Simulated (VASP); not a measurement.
Consider the following.

```
Ga
1.0
    2.02327    -3.53073     0.00000
    2.02327     3.53073     0.00000
    0.00000     0.00000     4.11833
Ga
4
Direct
  0.15405   0.84595   0.91924
  0.34595   0.65405   0.41924
  0.65405   0.34595   0.58076
  0.84595   0.15405   0.08076
```

All values below come from PBEsol GGA, VASP's PBE PAW potentials (set 64) (plane waves; VASP). Settings: 500 eV cut-off, 9×9×8 Γ-centred mesh, first-order Methfessel-Paxton smearing of 0.10 eV, potentials Ga_d.

Energy and stress use the plane-wave basis of the starting cell.

The ions, cell shape and volume at an external pressure of 45.0 GPa are relaxed. Give the cell that the relaxation ends in.

```
Ga
1.0
    1.97084    -3.47917     0.00000
    1.97084     3.47917     0.00000
    0.00000     0.00000     4.00170
Ga
4
Direct
  0.15330   0.84670   0.92230
  0.34670   0.65330   0.42230
  0.65330   0.34670   0.57770
  0.84670   0.15330   0.07770
```
Space group Cmce (64), at a tolerance of 0.03 Å.

How do energy and volume change from the first to the last step?

The energy (σ→0) changes by +229.5 meV/atom and the volume by -6.7 %, in 17 ionic steps.

```tsv
step	E(σ→0) (eV)	max force (eV/Å)	pressure (GPa)	volume (Å³)
1	-12.1300	0.005	30.03	58.84
2	-8.3980	0.068	88.21	47.89
3	-11.2679	0.024	44.00	55.09
4	-11.2132	0.025	45.01	54.89
5	-11.2349	0.024	44.88	54.97
6	-11.2321	0.065	44.84	54.96
7	-11.2315	0.075	44.75	54.95
8	-11.2071	0.040	45.22	54.86
9	-11.2006	0.037	45.29	54.84
10	-11.2174	0.039	44.89	54.90
11	-11.2198	0.041	44.95	54.91
12	-11.2244	0.045	44.84	54.93
13	-11.2252	0.032	44.87	54.93
14	-11.2270	0.023	44.77	54.93
15	-11.2051	0.009	45.11	54.85
16	-11.2046	0.008	45.12	54.85
17	-11.2118	0.005	45.13	54.88
```

The compound is Ga in the alpha structure. This run relaxes it under an external pressure of 45 GPa, from a cell already compressed to about 30 GPa. Alpha is gallium's phase at ambient pressure; at these pressures other phases are stable, so the cell is a hypothetical continuation of alpha. Symmetry was kept, so distortions that lower it aren't found.
